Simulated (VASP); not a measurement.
# TaTc (Fm-3m) in VASP: a series of runs

Runs on TaTc. Level: PBEsol. Tasks: single point, relaxation of cell and atoms.

Everything below comes from runs of VASP 6.6.1. Logs are shortened: lines on timing, memory, paths and dates and some standing lists are left out, and cuts for length are marked.

### 1 The cell of the first run

It takes space group Fm-3m (No. 225, cubic). Conventional cell: a = 5.185 Å, b = 5.185 Å, c = 5.185 Å, α = 90.00°, β = 90.00°, γ = 90.00°. Ta (site symmetry m-3m) has 6 Tc at 2.59 Å within 3.4 Å. Within 3.4 Å of Tc (site symmetry m-3m) lie 6 Ta at 2.59 Å.

### 2 Single point, PBEsol

The input, INCAR:

```
ALGO = Normal
EDIFF = 1E-6
ENCUT = 500
GGA = PS
GGA_COMPAT = False
ISIF = 2
ISMEAR = 1
LASPH = True
LCHARG = True
LELF = True
LREAL = False
LVHAR = True
LWAVE = False
NBANDS = 19
NELM = 120
PREC = Accurate
SIGMA = 0.1
```

The input, KPOINTS:

```
k-points
0
Gamma
  14 14 14
```

The input, POSCAR:

```
TaTc
1.0
    0.0000000000      2.5926230945      2.5926230945
    2.5926230945      0.0000000000      2.5926230945
    2.5926230945      2.5926230945      0.0000000000
Ta Tc
1 1
Direct
    0.0000000000      0.0000000000      0.0000000000
    0.5000000000      0.5000000000      0.5000000000
```

Potentials or basis: VASP PAW PBE potentials, release 64 (Ta_pv, Tc_pv).

The run is started by

```
$ cat potpaw_PBE.64/Ta_pv/POTCAR potpaw_PBE.64/Tc_pv/POTCAR > POTCAR
$ mpirun -np 1 vasp_std > vasp.out
```

OUTCAR:

```text
EDIFF = 1E-6
   ENCUT = 500
   GGA = PS
   ISIF = 2
   ISMEAR = 1
   LASPH = True
   LREAL = False
   NELM = 120
   PREC = Accurate

 ion  position               nearest neighbor table
   1  0.000  0.000  0.000-   2 2.59   2 2.59   2 2.59   2 2.59   2 2.59   2 2.59
   2  0.500  0.500  0.500-   1 2.59   1 2.59   1 2.59   1 2.59   1 2.59   1 2.59

  LATTYP: Found a face centered cubic cell.
 ALAT       =     5.1852461890

  Lattice vectors:

 A1 = (   0.0000000000,   2.5926230945,   2.5926230945)
 A2 = (   2.5926230945,   0.0000000000,   2.5926230945)
 A3 = (   2.5926230945,   2.5926230945,   0.0000000000)

Analysis of symmetry for initial positions (statically):
=====================================================================
 Subroutine PRICEL returns:
 Original cell was already a primitive cell.

 Routine SETGRP: Setting up the symmetry group for a
 face centered cubic supercell.

 Subroutine GETGRP returns: Found 48 space group operations
 (whereof 48 operations were pure point group operations)
 out of a pool of 48 trial point group operations.

The static configuration has the point symmetry O_h .

Analysis of symmetry for dynamics (positions and initial velocities):
=====================================================================
 Subroutine PRICEL returns:
 Original cell was already a primitive cell.

 Routine SETGRP: Setting up the symmetry group for a
 face centered cubic supercell.

 Subroutine GETGRP returns: Found 48 space group operations
 (whereof 48 operations were pure point group operations)
 out of a pool of 48 trial point group operations.

The dynamic configuration has the point symmetry O_h .

 Subroutine INISYM returns: Found 48 space group operations
 (whereof 48 operations are pure point group operations),
 and found     1 'primitive' translations

----------------------------------------------------------------------------------------

                                     Primitive cell

  volume of cell :      34.8536

  direct lattice vectors                    reciprocal lattice vectors
     0.000000000  2.592623094  2.592623094    -0.192854874  0.192854874  0.192854874
     2.592623094  0.000000000  2.592623094     0.192854874 -0.192854874  0.192854874
     2.592623094  2.592623094  0.000000000     0.192854874  0.192854874 -0.192854874

  length of vectors
     3.666522742  3.666522742  3.666522742     0.334034440  0.334034440  0.334034440

  position of ions in fractional coordinates (direct lattice)
     0.000000000  0.000000000  0.000000000
     0.500000000  0.500000000  0.500000000

  ion indices of the primitive-cell ions
   primitive index   ion index
                 1           1
                 2           2

----------------------------------------------------------------------------------------

 KPOINTS: k-points

Automatic generation of k-mesh.
 Grid dimensions read from file:
 generate k-points for:   14   14   14

 Generating k-lattice:

  Cartesian coordinates                     Fractional coordinates (reciprocal lattice)
    -0.013775348  0.013775348  0.013775348     0.071428571  0.000000000  0.000000000
     0.013775348 -0.013775348  0.013775348     0.000000000  0.071428571  0.000000000
     0.013775348  0.013775348 -0.013775348     0.000000000  0.000000000  0.071428571

  Length of vectors
     0.023859603  0.023859603  0.023859603

  Shift w.r.t. Gamma in fractional coordinates (k-lattice)
     0.000000000  0.000000000  0.000000000

 Subroutine IBZKPT returns following result:
 ===========================================

 Found    104 irreducible k-points:

 Following reciprocal coordinates:
            Coordinates               Weight
  0.000000  0.000000  0.000000      1.000000
  0.071429  0.000000  0.000000      8.000000
  0.142857  0.000000  0.000000      8.000000
  0.214286  0.000000  0.000000      8.000000
  0.285714  0.000000  0.000000      8.000000
  0.357143  0.000000  0.000000      8.000000
[... 16 lines left out ...]
  0.214286  0.142857  0.000000     24.000000
  0.285714  0.142857  0.000000     24.000000
 [... further k-points ...]
   k-points           NKPTS =    104   k-points in BZ     NKDIM =    104   number of bands    NBANDS=     19
   number of dos      NEDOS =    301   number of ions     NIONS =      2
   total plane-waves  NPLWV =  21952
   dimension x,y,z NGX =    28 NGY =   28 NGZ =   28
   dimension x,y,z NGXF=    56 NGYF=   56 NGZF=   56
   ions per type =               1   1
   NGX,Y,Z   is equivalent  to a cutoff of  12.70, 12.70, 12.70 a.u.
   NGXF,Y,Z  is equivalent  to a cutoff of  25.39, 25.39, 25.39 a.u.
 SYSTEM =  unknown system
   PREC   = accura    normal or accurate (medium, high low for compatibility)
   ISTART =      0    job   : 0-new  1-cont  2-samecut
   ICHARG =      2    charge: 1-file 2-atom 10-const
   ISPIN  =      1    spin polarized calculation?
   LNONCOLLINEAR =      F non collinear calculations
   LSORBIT =      F    spin-orbit coupling
   LASPH  =      T    aspherical Exc in radial PAW
   ENCUT  =  500.0 eV  36.75 Ry    6.06 a.u.   6.68  6.68  6.68*2*pi/ulx,y,z
   NELM   =    120;   NELMIN=  2; NELMDL= -5     # of ELM steps
   EDIFF  = 0.1E-05   stopping-criterion for ELM
   LREAL  =      F    real-space projection
   EDIFFG = 0.1E-04   stopping-criterion for IOM
   NSW    =      0    number of steps for IOM
   IBRION =     -1    ionic relax: 0-MD 1-quasi-New 2-CG
   NFREE  =      0    steps in history (QN), initial steepest desc. (CG)
   ISIF   =      2    stress and relaxation
   ISYM   =      2    0-nonsym 1-usesym 2-fastsym
   POTIM  = 0.5000    time-step for ionic-motion
   TEBEG  =    0.0;   TEEND  =   0.0 temperature during run
   PSTRESS=    0.0 pullay stress
   NELECT =      24.0000    total number of electrons
   NUPDOWN=      -1.0000    fix difference up-down
   EMIN   =  10.00;   EMAX   =-10.00  energy-range for DOS
   EFERMI =   0.00;   METHOD = LEGACY
   ISMEAR =     1;   SIGMA  =   0.10  broadening in eV -4-tet -1-fermi 0-gaus
   EFERMI_NEDOS =   21; number of points for ismear=-14 and -15
   IALGO  =     38    algorithm
   IMIX   =      4    mixing-type and parameters
     AMIX     =   0.40;   BMIX     =  1.00
     AMIX_MAG =   1.60;   BMIX_MAG =  1.00
  volume/ion in A,a.u.               =      17.43       117.60
  Fermi-wavevector in a.u.,A,eV,Ry     =   1.445648  2.731878 28.434786  2.089898
  Thomas-Fermi vector in A             =   2.563806
   LORBIT       =      0    0 simple, 1 ext, 2 COOP (PROOUT), +10 PAW based schemes
   GGA     = PS    functional components
   LHFCALC =     F    Hartree Fock is set to
   AEXX    =    0.0000 exact exchange contribution
   IVDW    =     0    specifies the selected vdW correction
   LEPSILON=     F    determine dielectric tensor
   LRPA    =     F    only Hartree local field effects (RPA)
 non-spin polarized calculation
 Methfessel and Paxton  Order N= 1 SIGMA  =   0.10
  energy-cutoff  :      500.00
  volume of cell :       34.85
 maximum number of plane-waves:       905
   NGX = 13   NGY = 13   NGZ = 13

 number of electron      24.0000001 magnetization

 Free energy of the ion-electron system (eV)
  ---------------------------------------------------
  ext. energy  EPLUGINS =         0.00000000
  ---------------------------------------------------
  free energy    TOTEN  =       -22.31242056 eV

  energy without entropy =      -22.31391562  energy(sigma->0) =      -22.31291892

 E-fermi :   7.9090     XC(G=0): -12.7323

 val. band max:        7.8878023591   @ k =  -0.3571   0.4286   0.0714
 cond. band min:       7.9183228054   @ k =  -0.2857   0.4286   0.1429
 fundamental gap:      0.0305204462
 Fermi energy:         7.9089682818

 k-point     1 :       0.0000    0.0000    0.0000
  band No.  band energies     occupation
      1     -30.4421      2.00000
      2     -30.4421      2.00000
      3     -30.4421      2.00000
      4     -26.4005      2.00000
      5     -26.4005      2.00000
      6     -26.4005      2.00000
[... 11 lines left out ...]
     18      15.7370      0.00000
     19      20.5948      0.00000

 k-point     2 :       0.0714    0.0000    0.0000
  band No.  band energies     occupation
      1     -30.4422      2.00000
      2     -30.4402      2.00000
      3     -30.4402      2.00000
      4     -26.4108      2.00000
      5     -26.4063      2.00000
      6     -26.4063      2.00000
[... 11 lines left out ...]
     18      15.9716      0.00000
     19      20.0685      0.00000

 k-point     3 :       0.1429    0.0000    0.0000
  band No.  band energies     occupation
      1     -30.4425      2.00000
      2     -30.4348      2.00000
      3     -30.4348      2.00000
      4     -26.4395      2.00000
      5     -26.4227      2.00000
      6     -26.4227      2.00000
[... 11 lines left out ...]
     18      16.6243      0.00000
     19      18.7045      0.00000

 k-point     4 :       0.2143    0.0000    0.0000
  band No.  band energies     occupation
      1     -30.4428      2.00000
      2     -30.4270      2.00000
      3     -30.4270      2.00000
      4     -26.4807      2.00000
      5     -26.4464      2.00000
      6     -26.4464      2.00000
[... 11 lines left out ...]
     18      16.7794      0.00000
     19      17.7547      0.00000

 k-point     5 :       0.2857    0.0000    0.0000
  band No.  band energies     occupation
      1     -30.4431      2.00000
      2     -30.4181      2.00000
      3     -30.4181      2.00000
      4     -26.5261      2.00000
      5     -26.4728      2.00000
      6     -26.4728      2.00000
[... 11 lines left out ...]
     18      14.9429      0.00000
     19      18.9224      0.00000
[... 334 lines left out ...]
      2     -30.4371      2.00000
      3     -30.4321      2.00000
      4     -26.4339      2.00000
      5     -26.4227      2.00000
      6     -26.4005      2.00000
[... 11 lines left out ...]
     18      16.3457      0.00000
     19      20.0368      0.00000

 k-point    22 :       0.1429    0.1429    0.0000
  band No.  band energies     occupation
      1     -30.4539      2.00000
      2     -30.4539      2.00000
      3     -30.4128      2.00000
      4     -26.4905      2.00000
      5     -26.4003      2.00000
      6     -26.4003      2.00000
[... 11 lines left out ...]
     18      16.9210      0.00000
     19      19.7273      0.00000

 k-point    23 :       0.2143    0.1429    0.0000
  band No.  band energies     occupation
      1     -30.4585      2.00000
      2     -30.4568      2.00000
      3     -30.4083      2.00000
      4     -26.5202      2.00000
      5     -26.4081      2.00000
      6     -26.4058      2.00000
[... 11 lines left out ...]
     18      17.6152      0.00000
     19      18.6290      0.00000

 k-point    24 :       0.2857    0.1429    0.0000
  band No.  band energies     occupation
      1     -30.4608      2.00000
      2     -30.4543      2.00000
      3     -30.4103      2.00000
      4     -26.5419      2.00000
      5     -26.4299      2.00000
      6     -26.4217      2.00000
[... 11 lines left out ...]
     18      16.7470      0.00000
     19      18.7652      0.00000

 [... further k-points ...]

------------------------ aborting loop because EDIFF is reached ----------------------------------------

  FORCE on cell =-STRESS in cart. coord.  units (eV):
  Direction    XX          YY          ZZ          XY          YZ          ZX
  --------------------------------------------------------------------------------------
  -------------------------------------------------------------------------------------
  Total        0.0112192      0.0112192      0.0112192     -0.0000000     -0.0000000     -0.0000000
  in kB        0.5157303      0.5157303      0.5157303     -0.0000000     -0.0000000     -0.0000000
  external PRESSURE =       0.5157303 kB  Pullay stress =       0.0000000 kB

 VOLUME and BASIS-vectors are now :
 -----------------------------------------------------------------------------
  energy-cutoff  :      500.00
  volume of cell :       34.85
      direct lattice vectors                 reciprocal lattice vectors
     0.000000000  2.592623094  2.592623094    -0.192854874  0.192854874  0.192854874
     2.592623094  0.000000000  2.592623094     0.192854874 -0.192854874  0.192854874
     2.592623094  2.592623094  0.000000000     0.192854874  0.192854874 -0.192854874

 POSITION                                       TOTAL-FORCE (eV/Angst)
 -----------------------------------------------------------------------------------
      0.00000      0.00000      0.00000        -0.000000     -0.000000      0.000000
      2.59262      2.59262      2.59262         0.000000      0.000000     -0.000000
 -----------------------------------------------------------------------------------
    total drift:                                0.000000      0.000000      0.000000

  FREE ENERGIE OF THE ION-ELECTRON SYSTEM (eV)
  ---------------------------------------------------
  free  energy   TOTEN  =       -22.3124205641 eV

  energy  without entropy=      -22.3139156237  energy(sigma->0) =      -22.31291892
```

Wall time 72 s (1 thread of Intel Xeon Platinum 8259CL at 2.50GHz (Skylake/Cascade Lake), shared host); peak memory 0.2 GiB.

What came out:

```yaml
Free_energy: -22.3124 eV
Pressure: 0.1 GPa
Band_gap_on_the_k_mesh: zero (bands 12 and 13 overlap by 0.71 eV)
```

Levels at points of the mesh, in eV from the Fermi level:
| k point | band 8 | band 9 | band 10 | band 11 | band 12 | band 13 | band 14 | band 15 | band 16 | band 17 |
| --- | --- | --- | --- | --- | --- | --- | --- | --- | --- | --- |
| (0.00, 0.00, 0.00) | -4.07 | -4.07 | -3.68 | -3.68 | -3.68 | 4.69 | 4.69 | 4.69 | 7.50 | 7.50 |
| (0.50, 0.00, 0.00) | -3.44 | -1.41 | -1.41 | -0.26 | -0.26 | -0.09 | -0.09 | 1.97 | 2.10 | 2.10 |
| (0.50, 0.50, 0.00) | -4.14 | -3.14 | -2.19 | -0.10 | 0.24 | 0.24 | 2.81 | 2.81 | 4.87 | 5.65 |

Caveat: the PAW data sets were made with another functional, which shifts forces and pressure a little; spin-orbit coupling is left out, which moves the levels of the heavy elements.

[end of part 1 of 2]

The gap in the log of VASP goes by the Fermi energy; the results here count the filled bands.